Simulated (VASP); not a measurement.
# Nb₂Ru₆C: nudged elastic band

Nb₂Ru₆C, defect, 9 atoms in the cell. PBE, nudged elastic band; PAW potentials Ru_pv, Nb_sv, C (PBE set).

Path: an interstitial C atom hops to the next site of its kind; Moving images: 3.

## Input

INCAR.step1:
```
ALGO     = Normal         # electronic algorithm
EDIFF    = 1E-6           # SCF threshold, eV
EDIFFG   = -0.02          # ionic threshold
ENCUT    = 400            # plane-wave cutoff, eV
IBRION   = 2              # ionic algorithm
ISIF     = 2              # what is computed and relaxed
ISMEAR   = 1              # smearing method
KPAR     = 6            
LASPH    = True           # aspherical terms in the spheres
LCHARG   = False          # write CHGCAR
LREAL    = False          # projectors in reciprocal space
LWAVE    = False          # write WAVECAR
NELM     = 100            # most SCF steps
NSW      = 100            # ionic steps
POTIM    = 0.5            # step
PREC     = Normal         # precision mode
SIGMA    = 0.1            # smearing width, eV
```

INCAR.step3, as INCAR.step1 but for:
```
- EDIFFG = -0.02
- IBRION = 2
- ISIF = 2
- KPAR = 6
- POTIM = 0.5
+ EDIFFG = -0.05
+ IBRION = 1
+ IMAGES = 3
+ KPAR = 2
+ POTIM = 0.3
+ SPRING = -5
```

KPOINTS:
```
k-points
0
Gamma
  8 8 2
```

00/POSCAR:
```
Nb2Ru6C
1.0
    2.7750604702      0.0000000000      0.0000000000
   -1.3875302351      2.4032728643      0.0000000000
    0.0000000000      0.0000000000     18.0265340000
Ru Nb C
6 2 1
Direct
    0.3333333333      0.6666666667      0.1123251710
    0.3333333333      0.6666666667      0.6198324308
    0.3333333333      0.6666666667      0.3900161106
    0.3333333333      0.6666666667      0.8740324536
    0.0000000000      0.0000000000      0.9876975427
    1.0000000000      0.0000000000      0.5050114239
    0.0000000000      0.0000000000      0.2636528599
    0.0000000000      0.0000000000      0.7476879744
    0.6666666667      0.3333333333      0.1802995886
```

01/POSCAR:
```
Nb2Ru6C
1.0
    2.7750604702      0.0000000000      0.0000000000
   -1.3875302351      2.4032728643      0.0000000000
    0.0000000000      0.0000000000     18.0265340000
Ru Nb C
6 2 1
Direct
    0.3333568522      0.6667021860      0.1053297165
    0.3332776505      0.6666561662      0.6162193863
    0.3334929129      0.6667572365      0.3844991198
    0.3332766226      0.6665447410      0.8703652142
    0.0000311407      0.0000552826      0.9844494173
    0.9999420174     -0.0000134929      0.5019802868
   -0.0005351799     -0.0000302898      0.2604692890
   -0.0000031571      0.0000155842      0.7434822768
    0.6671611406      0.3333125863      0.2137608489
```

02/POSCAR:
```
Nb2Ru6C
1.0
    2.7750604702      0.0000000000      0.0000000000
   -1.3875302351      2.4032728643      0.0000000000
    0.0000000000      0.0000000000     18.0265340000
Ru Nb C
6 2 1
Direct
    0.3333429999      0.6666746883      0.1027148761
    0.3333257183      0.6666655581      0.6152024157
    0.3333272743      0.6666638166      0.3818711223
    0.3333569928      0.6666821774      0.8693514302
    0.0000210001      0.0000145427      0.9835356049
    0.9999930513      0.0000008296      0.5010338529
   -0.0018408384     -0.0000159951      0.2423604171
   -0.0000078854     -0.0000015655      0.7421676596
    0.6684816869      0.3333159480      0.2423181768
```

03/POSCAR:
```
Nb2Ru6C
1.0
    2.7750604702      0.0000000000      0.0000000000
   -1.3875302351      2.4032728643      0.0000000000
    0.0000000000      0.0000000000     18.0265340000
Ru Nb C
6 2 1
Direct
    0.3334980734      0.6667604243      0.1000788558
    0.3332773722      0.6665595741      0.6141982080
    0.3333542042      0.6667004689      0.3792464222
    0.3332787479      0.6666507531      0.8683441066
   -0.0000558727     -0.0000148012      0.9825896302
    1.0000244030      0.0000502611      0.5001201348
   -0.0005362148     -0.0000302086      0.2241470360
   -0.0000029428      0.0000109784      0.7410170281
    0.6671622295      0.3333125501      0.2708141339
```

04/POSCAR:
```
Nb2Ru6C
1.0
    2.7750604702      0.0000000000      0.0000000000
   -1.3875302351      2.4032728643      0.0000000000
    0.0000000000      0.0000000000     18.0265340000
Ru Nb C
6 2 1
Direct
    0.3333333333      0.6666666667      0.0945517705
    0.3333333333      0.6666666667      0.6105354730
    0.3333333333      0.6666666667      0.3722427648
    0.3333333333      0.6666666667      0.8647353849
    0.0000000000      0.0000000000      0.9795564210
    1.0000000000      0.0000000000      0.4968704226
    0.0000000000      0.0000000000      0.2209151021
    0.0000000000      0.0000000000      0.7368798312
    0.6666666667      0.3333333333      0.3042683854
```

POSCAR.step1:
```
Nb2Ru6C
1.0
    2.7750604702      0.0000000000      0.0000000000
   -1.3875302351      2.4032728643      0.0000000000
    0.0000000000      0.0000000000     18.0265340000
Ru Nb C
6 2 1
Direct
    0.3333333333      0.6666666667      0.1175470000
    0.3333333333      0.6666666667      0.6175470000
    0.3333333333      0.6666666667      0.3824530000
    0.3333333333      0.6666666667      0.8824530000
    0.0000000000      0.0000000000      0.0000000000
    0.0000000000      0.0000000000      0.5000000000
    0.0000000000      0.0000000000      0.2500000000
    0.0000000000      0.0000000000      0.7500000000
    0.6666666667      0.3333333333      0.1805555556
```

POSCAR.step2:
```
Nb2Ru6C
1.0
    2.7750604702      0.0000000000      0.0000000000
   -1.3875302351      2.4032728643      0.0000000000
    0.0000000000      0.0000000000     18.0265340000
Ru Nb C
6 2 1
Direct
    0.3333333333      0.6666666667      0.1175470000
    0.3333333333      0.6666666667      0.6175470000
    0.3333333333      0.6666666667      0.3824530000
    0.3333333333      0.6666666667      0.8824530000
    0.0000000000      0.0000000000      0.0000000000
    0.0000000000      0.0000000000      0.5000000000
    0.0000000000      0.0000000000      0.2500000000
    0.0000000000      0.0000000000      0.7500000000
    0.6666666667      0.3333333333      0.3194444444
```

Commands (each step's output is kept before the next begins):
```
cat potpaw_PBE.64/Ru_pv/POTCAR potpaw_PBE.64/Nb_sv/POTCAR potpaw_PBE.64/C/POTCAR > POTCAR
cp INCAR.step1 INCAR
cp POSCAR.step1 POSCAR
mpirun -np 6 vasp_std > vasp.out
cp POSCAR.step2 POSCAR
mpirun -np 6 vasp_std > vasp.out
# 00 and 04 hold the relaxed ends, the second shifted as a whole so that the mean position stays; the images between are interpolated (pair-distance (IDPP))
cp INCAR.step3 INCAR
mpirun -np 6 vasp_std > vasp.out
```

## Result

- Barrier (eV): 11.093
- Barrier of the reverse step (eV): 11.093
- Energy of the second end over the first (eV): 0.000
- Top of the path (share of its length): 0.50
- Length of the path (Å): 2.95
- Steps of the band: 77
- Ionic steps, all stages: 107
- Electronic steps, all stages: 2473

Energy along the relaxed band:

| Image | Distance along the path (Å) | Energy above the first end (eV) | Slope along the path (eV/Å) | Largest force across the path (eV/Å) |
|---|---|---|---|---|
| 0 | 0.000 | 0.000 | relaxed end |  |
| 1 | 0.738 | 2.705 | 8.324 | 0.047 |
| 2 | 1.476 | 11.093 | 0.015 | 0.034 |
| 3 | 2.213 | 2.705 | -8.328 | 0.049 |
| 4 | 2.951 | -0.000 | relaxed end |  |

The two ends have the same energy within 0.01 eV.

Limits: the cell holds 9 atoms, so the vacancy or interstitial meets its own images and the barrier isn't that of a lone defect; the middle image stays on the straight, symmetric line between the sites; a way around it wasn't tried.

VASP 6.6.1 took 5646 s on 6 cores (Intel Xeon Platinum 8488C (Sapphire Rapids)), a shared host.
